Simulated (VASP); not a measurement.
Calculation: RPBE GGA, VASP's PBE PAW potentials (set 64) (plane waves; VASP).

VASP ran on this input.

POSCAR:
```
ZnO
1
    1.6664109662    -2.8863089309    -0.0000000000
    1.6664109662     2.8863089309     0.0000000000
    0.0000000000    -0.0000000000     5.3414106587
Zn O
2 2
Direct
  0.6666670000   0.3333330000   0.5002163715
  0.3333330000   0.6666670000   0.0002163715
  0.6666670000   0.3333330000   0.8817836285
  0.3333330000   0.6666670000   0.3817836285
```

**INCAR**
```
SYSTEM = ZnO
PREC = Accurate; ENCUT = 520; LREAL = .False.
LASPH = .True.
EDIFF = 1E-6; NELM = 100; ALGO = Normal
LMAXMIX = 4
ISMEAR = 0; SIGMA = 0.05
GGA = RP
IBRION = 2; NSW = 60; ISIF = 3
EDIFFG = -0.02
LWAVE = .False.; LCHARG = .False.
```

File KPOINTS:
```
Automatic mesh
0
Gamma
7 7 4
0 0 0
```

POTCAR, in this order: Zn O (PBE.64 set). Program: vasp_std.

Question: Predict the energy per atom (σ→0), volume per atom.

Answer: 
| Property | Result |
|---|---|
| energy per atom (σ→0) | -4094 meV/atom |
| volume per atom | 12.86 Å³/atom |

OSZICAR:
```
...
       N       E                     dE             d eps       ncg     rms          rms(c)
DAV:   1    -0.163777063373E+02   -0.14165E-02   -0.12467E-01  1056   0.320E+00    0.272E-01
DAV:   2    -0.163768416633E+02    0.86467E-03   -0.40413E-03  1326   0.108E+00    0.146E-01
DAV:   3    -0.163764939885E+02    0.34767E-03   -0.23223E-04  1500   0.271E-01    0.617E-02
DAV:   4    -0.163764307703E+02    0.63218E-04   -0.13067E-04  1374   0.145E-01    0.817E-03
DAV:   5    -0.163764331636E+02   -0.23933E-05   -0.25092E-05  1056   0.564E-02    0.541E-03
DAV:   6    -0.163764331414E+02    0.22188E-07   -0.85501E-07   546   0.331E-02
   7 F= -.16376433E+02 E0= -.16376433E+02  d E =-.252684E-03
```

The compound is ZnO in the wurtzite structure. This run relaxes it. Symmetry was kept, so distortions that lower it aren't found. The start is the result of an earlier pass.
